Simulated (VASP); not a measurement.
VASP runs on ZrS₂ (space group P-3m1) share one base input (PBE GGA, plane waves, VASP's PBE PAW potentials (set 64)) and change the settings named in each case.

**INCAR**
```
# general
SYSTEM   =  ZrS2
PREC     =  Accurate
ENCUT    =  300
LREAL    =  .FALSE.
LASPH    =  .TRUE.

# electronic loop
EDIFF    =  1E-6   # SCF stop (eV)
NELM     =  100   # most electronic steps
ALGO     =  Normal
LMAXMIX  =  4   # l cut-off of mixed one-centre charges

# smearing
ISMEAR   =  0
SIGMA    =  0.01

# functional
GGA      =  PE

# ions
ISIF     =  2

# output
LWAVE    =  .FALSE.
LCHARG   =  .FALSE.
```

KPOINTS:
```
Automatic
0
Gamma
10 10 6
```

File POSCAR:
```
ZrS2
12.2198960
  0.3055232221   0.0000000000   0.0000000000
 -0.1527616111   0.2645908770   0.0000000000
  0.0000000000   0.0000000000   0.5000000000
Zr S
1 2
Cart
  0.0000000000   0.0000000000   0.0000000000
  0.1527617638   0.0881968708   0.3810450000
 -0.0000001528   0.1763940062   0.1189550000
```

POTCAR, in this order: Zr_sv S (PBE.64 set). Program: vasp_std.

| change | E(σ→0) (eV/atom) | pressure (GPa) | largest force (eV/Å) | −TS (eV) |
|---|---|---|---|---|
| base run | -7.1348 | -2.67 | 0.298 | 0.0000 |
| EDIFF = 1E-09, ENCUT = 420, KPOINTS 14×14×9 Γ-centred mesh | -7.1369 | -2.40 | 0.317 | 0.0000 |
| ENCUT = 150, ISMEAR = -1, SIGMA = 0.2, KPOINTS 8×8×8 Γ-centred mesh | -6.8463 | -60.75 | 0.747 | -0.0297 |
| EDIFF = 1E-04, ENCUT = 210, GGA removed, KPOINTS 8×8×8 Γ-centred mesh, POTCAR Zr_sv S (LDA.64 set) | -7.7182 | -12.79 | 0.529 | 0.0000 |
| ENCUT = 210, ISMEAR = -1, SIGMA = 0.136, KPOINTS 4×4×4 Γ-centred mesh | -7.0926 | -7.75 | 0.207 | -0.0076 |
| KPOINTS 4×4×4 Γ-centred mesh | -7.1145 | -2.40 | 0.317 | 0.0000 |
| ENCUT = 240, ISMEAR = 1, SIGMA = 0.272, KPOINTS 2×2×2 Γ-centred mesh shifted by (0.5, 0.5, 0.5) | -7.1909 | -4.13 | 0.208 | 0.0051 |
| AEXX = 0.2, AGGAC = 0.81, AGGAX = 0.72, ALDAC = 0.19, GGA = B3, HFRCUT = -1, ISYM = 3, LHFCALC = .TRUE., PRECFOCK = Fast, KPOINTS 3×3×3 Γ-centred mesh | -8.2186 | -0.98 | 0.420 | 0.0000 |
| AEXX = 0.25, HFSCREEN = 0.2, ISYM = 3, LHFCALC = .TRUE., PRECFOCK = Fast, KPOINTS 2×2×2 Γ-centred mesh | -8.2759 | -1.87 | 0.984 | 0.0000 |
 Energies of different potentials or functionals have different zeros.  At 300 eV the pressure can carry a Pulay error, which grows fast at lower cutoffs and makes up most of the -60.75 GPa at 150 eV. The hybrid runs also use much coarser k-meshes than the base run, so their changes in force and pressure aren't due to the functional alone.

Left out are runs that ran out of time, are held back, or changed the cell or the kind of run, fixed moments of cells without a moment, rows past the twelfth, gaps on odd meshes, pressures of charged cells and columns that move by less than the noise.

The structure comes from a computed database's ZrS2 entry; how it stands against other phases isn't given here. The cell was not relaxed at this level, forces remain on its atoms, its lattice was scaled by up to 2.5 %.
